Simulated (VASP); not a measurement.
Given:

```
CELL_PARAMETERS angstrom
      3.58672     0.00000     0.00000
      0.00000     5.07239     0.00000
      0.00000     0.00000    25.73770
ATOMIC_POSITIONS crystal
  Hf 0.00000 0.00000 0.32580
  Hf 0.50000 0.50000 0.39548
  Hf 0.00000 0.00000 0.46516
  Hf 0.50000 0.50000 0.53484
  Hf 0.00000 0.00000 0.60452
  Hf 0.50000 0.50000 0.67420
  O  0.50000 0.25000 0.32580
  O  0.00000 0.25000 0.39548
  O  0.00000 0.75000 0.39548
  O  0.50000 0.75000 0.32580
  O  0.50000 0.25000 0.46516
  O  0.00000 0.25000 0.53484
  O  0.00000 0.75000 0.53484
  O  0.50000 0.75000 0.46516
  O  0.50000 0.25000 0.60452
  O  0.00000 0.25000 0.67420
  O  0.00000 0.75000 0.67420
  O  0.50000 0.75000 0.60452
```

These are PBE GGA, VASP's PBE PAW potentials (set 64) (plane waves; VASP) values and carry that method's errors. Settings: PREC = Normal, LREAL = Auto, EDIFF = 1E-5, 450 eV cut-off, 6×4×1 Γ-centred mesh, Gaussian smearing of 0.050 eV, potentials Hf_pv O.

The cell is held fixed, and the ions keep the symmetry of the starting slab, so a distorted structure of lower symmetry could lie lower in energy.

Task: The ions are relaxed. Predict the relaxed structure.

Result: 
```
CELL_PARAMETERS angstrom
      3.58672     0.00000     0.00000
      0.00000     5.07239     0.00000
      0.00000     0.00000    25.73770
ATOMIC_POSITIONS crystal
  Hf 0.00000 0.00000 0.33463
  Hf 0.50000 0.50000 0.38577
  Hf 0.00000 0.00000 0.47069
  Hf 0.50000 0.50000 0.52931
  Hf 0.00000 0.00000 0.61423
  Hf 0.50000 0.50000 0.66537
  O  0.50000 0.23975 0.32342
  O  0.00000 0.25363 0.39482
  O  0.00000 0.74637 0.39482
  O  0.50000 0.76025 0.32342
  O  0.50000 0.24803 0.46471
  O  0.00000 0.25197 0.53529
  O  0.00000 0.74803 0.53529
  O  0.50000 0.75197 0.46471
  O  0.50000 0.24637 0.60518
  O  0.00000 0.26025 0.67658
  O  0.00000 0.73975 0.67658
  O  0.50000 0.75363 0.60518
```

Task: How much energy does the relaxation gain?

Result: The energy (σ→0) changes by -96.5 meV/atom, in 21 ionic steps.

| step | E(σ→0) (eV) | max force (eV/Å) | pressure (GPa) | volume (Å³) |
|---|---|---|---|---|
| 1 | -176.9185 | 4.299 | -3.86 | 468.25 |
| 2 | -178.0880 | 2.099 | -1.89 | 468.25 |
| 3 | -178.1223 | 2.020 | -2.27 | 468.25 |
| 4 | -178.5113 | 1.346 | -1.73 | 468.25 |
| 5 | -178.5171 | 1.391 | -1.63 | 468.25 |
| 6 | -178.6334 | 0.419 | -0.78 | 468.25 |
| 7 | -178.6374 | 0.291 | -0.93 | 468.25 |
| 8 | -178.6492 | 0.100 | -1.04 | 468.25 |
| 9 | -178.6493 | 0.107 | -1.06 | 468.25 |
| 10 | -178.6504 | 0.140 | -1.04 | 468.25 |
| 11 | -178.6509 | 0.092 | -1.04 | 468.25 |
| 12 | -178.6518 | 0.041 | -1.07 | 468.25 |
| 13 | -178.6519 | 0.057 | -1.09 | 468.25 |
| 14 | -178.6525 | 0.052 | -1.13 | 468.25 |
| 15 | -178.6537 | 0.052 | -1.25 | 468.25 |
| 16 | -178.6531 | 0.074 | -1.49 | 468.25 |
| 17 | -178.6539 | 0.057 | -1.32 | 468.25 |
| 18 | -178.6546 | 0.061 | -1.33 | 468.25 |
| 19 | -178.6546 | 0.044 | -1.33 | 468.25 |
| 20 | -178.6547 | 0.043 | -1.34 | 468.25 |
| 21 | -178.6548 | 0.008 | -1.34 | 468.25 |

The cell is a thin slab with vacuum, built from HfO2 (fluorite, the high-temperature cubic form, which is unstable at 0 K; the monoclinic form is the stable one): (110) face.
